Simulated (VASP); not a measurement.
# LaMgSi (P1) in VASP: single point with r2SCAN

Aim: the single point of LaMgSi with r2SCAN.

All numbers are computed with VASP 6.6.1; they aren't measurements. Logs are shortened: lines on timing, memory, paths and dates and some standing lists are left out, and cuts for length are marked.

**1. Starting point**

The typed cell holds 9 atoms: a = 7.337 Å, b = 7.323 Å, c = 4.451 Å, α = 89.31°, β = 90.23°, γ = 60.33°.

The cell was built by a generator and needn't be a form met in nature.

**2. Single point, r2SCAN**

The input, POSCAR:

```
LaMgSi
1.0
    3.6897377100      6.3412928000     -0.0146798900
   -3.6763823400      6.3335829300      0.0438835000
   -0.0354808300      0.0102147500      4.4507423800
Si Mg La
3 3 3
Direct
    0.6631060000      0.6535170000      0.4825060000
    0.3488550000      0.3176620000      0.5332270000
    0.9971410000      0.0031050000      0.9953440000
    0.7585120000      0.2469580000      0.4913550000
    0.2488910000      0.9914480000      0.4943700000
    0.0015240000      0.7493750000      0.4976880000
    0.4215350000      0.5816120000      0.0169610000
    0.5786690000      0.9959820000      0.0038020000
    0.9936050000      0.4475570000      0.9955010000
```

The input, INCAR.step1:

```
ALGO = Normal
EDIFF = 1E-4
ENCUT = 520
GGA = PE
ISMEAR = -1
LASPH = True
LCHARG = False
LREAL = False
LWAVE = True
NBANDS = 36
NELM = 100
PREC = Accurate
SIGMA = 0.1
```

The input, INCAR.step2:

```
ALGO = Normal
EDIFF = 1E-6
ENCUT = 520
ISIF = 2
ISMEAR = -1
ISTART = 1
LASPH = True
LCHARG = False
LMIXTAU = True
LREAL = False
LWAVE = False
METAGGA = R2SCAN
NBANDS = 36
NELM = 100
PREC = Accurate
SIGMA = 0.1
```

The input, KPOINTS:

```
Automatic mesh
0
Gamma
  3 3 4
  0.5 0 0
```

Potentials or basis: VASP PAW PBE potentials, release 64 (Si, Mg, La).

Run with:

```
cat potpaw_PBE.64/Si/POTCAR potpaw_PBE.64/Mg/POTCAR potpaw_PBE.64/La/POTCAR > POTCAR
cp INCAR.step1 INCAR
mpirun -np 1 vasp_std > vasp.out
cp INCAR.step2 INCAR
mpirun -np 1 vasp_std > vasp.out
```

OUTCAR:

```text
EDIFF = 1E-6
   ENCUT = 520
   ISIF = 2
   ISMEAR = -1
   ISTART = 1
   LASPH = True
   LREAL = False
   METAGGA = R2SCAN
   NELM = 100
   PREC = Accurate

 ion  position               nearest neighbor table
   1  0.663  0.654  0.483-   4 2.70   5 2.81   6 2.90   7 2.94   9 3.06   8 3.09   9 3.10   7 3.16
                             8 3.27
   2  0.349  0.318  0.533-   4 2.79   5 2.83   6 2.92   8 2.95   9 3.09   7 3.13   8 3.19   7 3.20
                             9 3.30
   3  0.997  0.003  0.995-   4 2.84   4 2.86   5 2.86   5 2.88   6 2.88   6 2.90   8 3.10   7 3.12
                             9 3.24
   4  0.759  0.247  0.491-   1 2.70   2 2.79   3 2.84   3 2.86   5 3.13   6 3.17   7 3.23   7 3.43
                             8 3.51   9 3.53   8 3.56   9 3.57
   5  0.249  0.991  0.494-   1 2.81   2 2.83   3 2.86   3 2.88   6 3.10   4 3.13   8 3.28   8 3.32
                             7 3.40   7 3.47   9 3.63
   6  0.002  0.749  0.498-   3 2.88   1 2.90   3 2.90   2 2.92   5 3.10   9 3.13   4 3.17   9 3.18
                             7 3.46   8 3.47   7 3.53   8 3.55
   7  0.422  0.582  0.017-   1 2.94   3 3.12   2 3.13   1 3.16   2 3.20   4 3.23   5 3.40   4 3.43
                             6 3.46   5 3.47   6 3.53
   8  0.579  0.996  0.004-   2 2.95   1 3.09   3 3.10   2 3.19   1 3.27   5 3.28   5 3.32   6 3.47
                             4 3.51   6 3.55   4 3.56   9 3.65
   9  0.994  0.448  0.996-   1 3.06   2 3.09   1 3.10   6 3.13   6 3.18   3 3.24   2 3.30   4 3.53
                             4 3.57   5 3.63   8 3.65

  LATTYP: Found a triclinic cell.
 ALAT       =     7.3233862115
 B/A-ratio  =     1.7307453196
 C/A-ratio  =     1.1834740553
 COS(alpha) =     0.0005879253
 COS(beta)  =     0.4320777085
 COS(gamma) =     0.8643255702

  Lattice vectors:

 A1 = (   3.6763823400,  -6.3335829300,  -0.0438835000)
 A2 = (  -0.0133553700, -12.6748757300,  -0.0292036100)
 A3 = (   7.4016008800,  -0.0025048800,  -4.5093057700)

Analysis of symmetry for initial positions (statically):
=====================================================================
 Subroutine PRICEL returns:
 Original cell was already a primitive cell.

 Routine SETGRP: Setting up the symmetry group for a
 triclinic supercell.

 Subroutine GETGRP returns: Found  1 space group operations
 (whereof  1 operations were pure point group operations)
 out of a pool of  2 trial point group operations.

The static configuration has the point symmetry C_1 .

Analysis of symmetry for dynamics (positions and initial velocities):
=====================================================================
[... 127 lines left out ...]
   TEBEG  =    0.0;   TEEND  =   0.0 temperature during run
   PSTRESS=    0.0 pullay stress
   NELECT =      51.0000    total number of electrons
   NUPDOWN=      -1.0000    fix difference up-down
   EMIN   =  10.00;   EMAX   =-10.00  energy-range for DOS
   EFERMI =   0.00;   METHOD = LEGACY
   ISMEAR =    -1;   SIGMA  =   0.10  broadening in eV -4-tet -1-fermi 0-gaus
   EFERMI_NEDOS =   21; number of points for ismear=-14 and -15
   IALGO  =     38    algorithm
   IMIX   =      4    mixing-type and parameters
     AMIX     =   0.40;   BMIX     =  1.00
     AMIX_MAG =   1.60;   BMIX_MAG =  1.00
  volume/ion in A,a.u.               =      23.08       155.78
  Fermi-wavevector in a.u.,A,eV,Ry     =   1.025054  1.937071 14.296123  1.050735
  Thomas-Fermi vector in A             =   2.158874
   LORBIT       =      0    0 simple, 1 ext, 2 COOP (PROOUT), +10 PAW based schemes
   METAGGA = R2SCAN    functional components
   LHFCALC =     F    Hartree Fock is set to
   AEXX    =    0.0000 exact exchange contribution
   IVDW    =     0    specifies the selected vdW correction
   LEPSILON=     F    determine dielectric tensor
   LRPA    =     F    only Hartree local field effects (RPA)
 non-spin polarized calculation
  energy-cutoff  :      520.00
  volume of cell :      207.76
 maximum number of plane-waves:      5617
 NGX is ok and might be reduce to    56
   NGX = 27   NGY = 27   NGZ = 17

 number of electron      51.0000000 magnetization

 Free energy of the ion-electron system (eV)
  ---------------------------------------------------
  ext. energy  EPLUGINS =         0.00000000
  ---------------------------------------------------
  free energy    TOTEN  =      -132.35307059 eV

  energy without entropy =     -132.13456326  energy(sigma->0) =     -132.24381693

 E-fermi :   7.3760     XC(G=0): -10.4209

 val. band max:        7.3449920757   @ k =   0.1667   0.3333   0.0000
 cond. band min:       7.3780268469   @ k =  -0.1667   0.3333   0.0000
 fundamental gap:      0.0330347713
 Fermi energy:         7.3759774187

 k-point     1 :       0.1667    0.0000    0.0000
  band No.  band energies     occupation
      1     -26.5446      2.00000
      2     -26.3967      2.00000
      3     -26.3102      2.00000
      4     -10.4141      2.00000
      5     -10.1994      2.00000
      6     -10.0983      2.00000
[... 730 lines left out ...]
     35       9.5837      0.00000
     36       9.6392      0.00000

------------------------ aborting loop because EDIFF is reached ----------------------------------------

  FORCE on cell =-STRESS in cart. coord.  units (eV):
  Direction    XX          YY          ZZ          XY          YZ          ZX
  --------------------------------------------------------------------------------------
  -------------------------------------------------------------------------------------
  Total        4.5684220      4.8348224      5.0548212      0.0185737     -0.1528190      1.4712757
  in kB       35.2307717     37.2851991     38.9817860      0.1432370     -1.1785101     11.3461888
  external PRESSURE =      37.1659189 kB  Pullay stress =       0.0000000 kB

 VOLUME and BASIS-vectors are now :
 -----------------------------------------------------------------------------
  energy-cutoff  :      520.00
  volume of cell :      207.76
      direct lattice vectors                 reciprocal lattice vectors
     3.689737710  6.341292800 -0.014679890     0.135681416  0.078751195  0.000900898
    -3.676382340  6.333582930  0.043883500    -0.135849463  0.079042293 -0.001264384
    -0.035480830  0.010214750  4.450742380     0.001786969 -0.000519597  0.224697056

 POSITION                                       TOTAL-FORCE (eV/Angst)
 -----------------------------------------------------------------------------------
      0.02699      8.34898      2.16645        -0.152051      0.531103      0.679699
      0.10042      4.22958      2.38207        -0.418301     -0.035529     -0.842207
      3.63246      6.35300      4.41552         0.023788      0.144918      0.013331
      1.87336      6.37909      2.18660         0.435980     -0.144727      0.284766
     -2.74414      7.86276      2.24017        -0.438625     -0.140084      0.155226
     -2.76702      4.76098      2.24794        -0.330863      0.640864      0.032818
     -0.58348      6.35694      0.09482        -0.439124     -0.498604     -0.543052
     -1.52661      9.97768      0.05213         0.260463      0.476286      0.072385
      1.98543      9.14555      4.43577         1.058733     -0.974227      0.147033
 -----------------------------------------------------------------------------------
    total drift:                                0.001915     -0.001051     -0.003153

  FREE ENERGIE OF THE ION-ELECTRON SYSTEM (eV)
  ---------------------------------------------------
  free  energy   TOTEN  =      -132.3530705923 eV

  energy  without entropy=     -132.1345632630  energy(sigma->0) =     -132.24381693
```

OUTCAR.step1:

```text
EDIFF = 1E-4
   ENCUT = 520
   GGA = PE
   ISMEAR = -1
   LASPH = True
   LREAL = False
[... 995 lines left out ...]
     -0.58348      6.35694      0.09482        -0.389306     -0.483915     -0.533959
     -1.52661      9.97768      0.05213         0.243381      0.425616      0.078664
      1.98543      9.14555      4.43577         1.008942     -0.928204      0.147286
 -----------------------------------------------------------------------------------
    total drift:                               -0.003033      0.003332      0.001318

  FREE ENERGIE OF THE ION-ELECTRON SYSTEM (eV)
  ---------------------------------------------------
  free  energy   TOTEN  =       -39.5077421395 eV

  energy  without entropy=      -39.2756888119  energy(sigma->0) =      -39.39171548
```

It took 16 min on 1 thread of Intel Xeon Platinum 8488C (Sapphire Rapids), shared host; peak memory 0.44 GiB.

What came out:

```yaml
Free_energy: -132.3531 eV
Pressure: 3.7 GPa
Largest_force: 1.446 eV/Å
Band_gap_on_the_k_mesh: none (metal or under the smearing width)
```

Forces on the atoms (eV/Å):
```
Si  -0.152  0.531  0.680
Si  -0.418 -0.036 -0.842
Si   0.024  0.145  0.013
Mg   0.436 -0.145  0.285
Mg  -0.439 -0.140  0.155
Mg  -0.331  0.641  0.033
La  -0.439 -0.499 -0.543
La   0.260  0.476  0.072
La   1.059 -0.974  0.147
```

Levels at points of the mesh, in eV from the Fermi level:
```
           k point  band 22  band 23  band 24  band 25  band 26  band 27  band 28  band 29
(0.50, 0.00, 0.00)    -1.82    -1.50    -1.44    -0.57    -0.35     0.22     0.69     0.80
(0.50, 0.00, 0.50)    -2.27    -1.87    -1.57    -0.30    -0.09     0.23     0.94     1.34
```

Caveat: the PAW data sets were made with another functional, which shifts forces and pressure a little.
